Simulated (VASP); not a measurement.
All values below come from PBEsol GGA, VASP's PBE PAW potentials (set 64) (plane waves; VASP 6.6.1).

Gaps are without spin-orbit coupling.

**Question.** Order these relaxed crystals by band gap, smallest first: Sr3SbN, Pm-3m (221); CdF2, Fm-3m (225); GeF4, I-43m (217); CaF2, Fm-3m (225).

**Answer.** Sr3SbN, Pm-3m (221) (0.15 eV), CdF2, Fm-3m (225) (2.88 eV), GeF4, I-43m (217) (5.39 eV), CaF2, Fm-3m (225) (7.20 eV)
